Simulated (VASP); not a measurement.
Level of theory: SCAN meta-GGA, VASP's PBE PAW potentials (set 64) (plane waves; VASP 6.6.1).

Input for VASP

**INCAR**
```
! general
SYSTEM   =  Pd
PREC     =  Accurate
ENCUT    =  520   ! plane-wave cut-off (eV)
LREAL    =  .FALSE.   ! projection in real space or not
LASPH    =  .TRUE.

! electronic loop
EDIFF    =  1E-7   ! SCF stop (eV)
NELM     =  100
ALGO     =  Normal   ! blocked Davidson
LMAXMIX  =  4   ! l cut-off of mixed one-centre charges
LMIXTAU  =  .TRUE.

! smearing
ISMEAR   =  -5

! functional
METAGGA  =  SCAN

! ions
ISIF     =  2   ! forces and stress, cell fixed

! output
LWAVE    =  .FALSE.
LCHARG   =  .FALSE.
LORBIT   =  11
NEDOS    =  601   ! DOS grid
```

File KPOINTS:
```
Automatic mesh
0
Gamma
18 18 18
0 0 0
```

POSCAR:
```
Pd
1
    0.0000000000     1.9475876702     1.9475876702
    1.9475876702    -0.0000000000     1.9475876702
    1.9475876702     1.9475876702    -0.0000000000
Pd
1
Direct
  0.0000000000   0.0000000000   0.0000000000
```

File KPOINTS_OPT:
```
k-points along high-symmetry lines
10
Line-mode
Reciprocal
  0.000000   0.000000   0.000000 ! GAMMA
  0.500000   0.000000   0.500000 ! X

  0.500000   0.000000   0.500000 ! X
  0.625000   0.250000   0.625000 ! U

  0.375000   0.375000   0.750000 ! K
  0.000000   0.000000   0.000000 ! GAMMA

  0.000000   0.000000   0.000000 ! GAMMA
  0.500000   0.500000   0.500000 ! L

  0.500000   0.500000   0.500000 ! L
  0.500000   0.250000   0.750000 ! W

  0.500000   0.250000   0.750000 ! W
  0.500000   0.000000   0.500000 ! X
```

POTCAR, in this order: Pd (PBE.64 set). Program: vasp_std.

Output

**OSZICAR**
```
       N       E                     dE             d eps       ncg     rms          rms(c)
DAV:   1     0.978122016185E+01    0.97812E+01   -0.54540E+03  3526   0.107E+03
DAV:   2    -0.363604633387E+02   -0.46142E+02   -0.45295E+02  3780   0.202E+02
DAV:   3    -0.367868543755E+02   -0.42639E+00   -0.42524E+00  4073   0.227E+01
DAV:   4    -0.367889073364E+02   -0.20530E-02   -0.20516E-02  4083   0.146E+00
DAV:   5    -0.367889318615E+02   -0.24525E-04   -0.24570E-04  4080   0.137E-01    0.101E+01
DAV:   6    -0.321898591136E+02    0.45991E+01   -0.84417E+00  3659   0.269E+01    0.333E+00
DAV:   7    -0.327591964069E+02   -0.56934E+00   -0.51756E-01  3545   0.595E+00    0.259E+00
DAV:   8    -0.327078003263E+02    0.51396E-01   -0.14288E-01  3521   0.401E+00    0.439E-01
DAV:   9    -0.327815808711E+02   -0.73781E-01   -0.75523E-02  3559   0.216E+00    0.299E-01
DAV:  10    -0.327787627196E+02    0.28182E-02   -0.16775E-02  3678   0.136E+00    0.154E-01
DAV:  11    -0.327827458474E+02   -0.39831E-02   -0.25645E-03  3774   0.467E-01    0.126E-01
DAV:  12    -0.327825589709E+02    0.18688E-03   -0.39859E-04  3798   0.245E-01    0.668E-02
DAV:  13    -0.327826232092E+02   -0.64238E-04   -0.39974E-04  4365   0.162E-01    0.113E-02
DAV:  14    -0.327826340440E+02   -0.10835E-04   -0.71092E-06  3692   0.381E-02    0.898E-03
DAV:  15    -0.327826396055E+02   -0.55615E-05   -0.74572E-06  3917   0.251E-02    0.223E-03
DAV:  16    -0.327826394609E+02    0.14457E-06   -0.55604E-07  3959   0.789E-03    0.122E-03
DAV:  17    -0.327826402416E+02   -0.78064E-06   -0.24741E-07  2033   0.518E-03    0.332E-04
DAV:  18    -0.327826401388E+02    0.10275E-06   -0.66581E-09  1786   0.866E-04    0.186E-04
DAV:  19    -0.327826400434E+02    0.95410E-07   -0.17049E-09  1778   0.386E-04
   1 F= -.32782640E+02 E0= -.32782640E+02  d E =0.000000E+00
       N       E                     dE             ncg
```

File OUTCAR:
```
------------------------ aborting loop because EDIFF is reached ----------------------------------------
  FORCE on cell =-STRESS in cart. coord.  units (eV):
  Direction    XX          YY          ZZ          XY          YZ          ZX
  --------------------------------------------------------------------------------------
  Total       -0.0119350     -0.0119350     -0.0119350      0.0000000      0.0000000      0.0000000
  in kB       -1.2942353     -1.2942353     -1.2942353      0.0000000      0.0000000      0.0000000
  external PRESSURE =      -1.2942353 kB  Pullay stress =       0.0000000 kB
  volume of cell :       14.77
      direct lattice vectors                 reciprocal lattice vectors
     0.000000000  1.947587670  1.947587670    -0.256727852  0.256727852  0.256727852
     1.947587670  0.000000000  1.947587670     0.256727852 -0.256727852  0.256727852
     1.947587670  1.947587670  0.000000000     0.256727852  0.256727852 -0.256727852
 POSITION                                       TOTAL-FORCE (eV/Angst)
 -----------------------------------------------------------------------------------
      0.00000      0.00000      0.00000         0.000000      0.000000      0.000000
 -----------------------------------------------------------------------------------
    total drift:                               -0.000000     -0.000000     -0.000000
  FREE ENERGIE OF THE ION-ELECTRON SYSTEM (eV)
  ---------------------------------------------------
  free  energy   TOTEN  =       -32.7826400434 eV

  energy  without entropy=      -32.7826400434  energy(sigma->0) =      -32.78264004

 total charge

# of ion       s       p       d       tot
------------------------------------------
    1        0.500   0.451   8.478   9.428
```
(Selected blocks of OUTCAR.)

OUTCAR:
```
 val. band max:        9.5668111255   @ k =   0.5000   0.4444   0.0000

 cond. band min:       9.5264696094   @ k =  -0.3333   0.3889   0.1111


 Fermi energy:         9.5214816278

 k-point     1 :       0.0000    0.0000    0.0000
  band No.  band energies     occupation
      1       2.2322      2.00000
      2       6.6179      2.00000
      3       6.6180      2.00000
      4       6.6180      2.00000
      5       8.2128      2.00000
      6       8.2128      2.00000
      7      27.6161      0.00000
      8      32.5412      0.00000
      9      32.5413      0.00000

 k-point     2 :       0.0556    0.0000    0.0000
  band No.  band energies     occupation
      1       2.3486      2.00000
      2       6.5766      2.00000
      3       6.6587      2.00000
      4       6.6588      2.00000
      5       8.1935      2.00000
      6       8.1935      2.00000
      7      27.7371      0.00000
      8      31.7457      0.00000
      9      32.6699      0.00000

 k-point     3 :       0.1111    0.0000    0.0000
  band No.  band energies     occupation
      1       2.6844      2.00000
      2       6.4738      2.00000
      3       6.7644      2.00000
      4       6.7645      2.00000
      5       8.1542      2.00000
      6       8.1542      2.00000
      7      27.9959      0.00000
      8      30.1442      0.00000
      9      33.0329      0.00000

 k-point     4 :       0.1667    0.0000    0.0000
  band No.  band energies     occupation
      1       3.1893      2.00000
      2       6.3803      2.00000
      3       6.8795      2.00000
      4       6.8797      2.00000
      5       8.1539      2.00000
      6       8.1540      2.00000
      7      27.5826      0.00000
      8      28.9769      0.00000
      9      33.5516      0.00000

 k-point     5 :       0.2222    0.0000    0.0000
  band No.  band energies     occupation
      1       3.7364      2.00000
      2       6.4455      2.00000
      3       6.9213      2.00000
...
```

For a metal the tetrahedron method with Blöchl corrections gives inexact stress and forces.

The compound is Pd in the fcc structure. It was relaxed first.
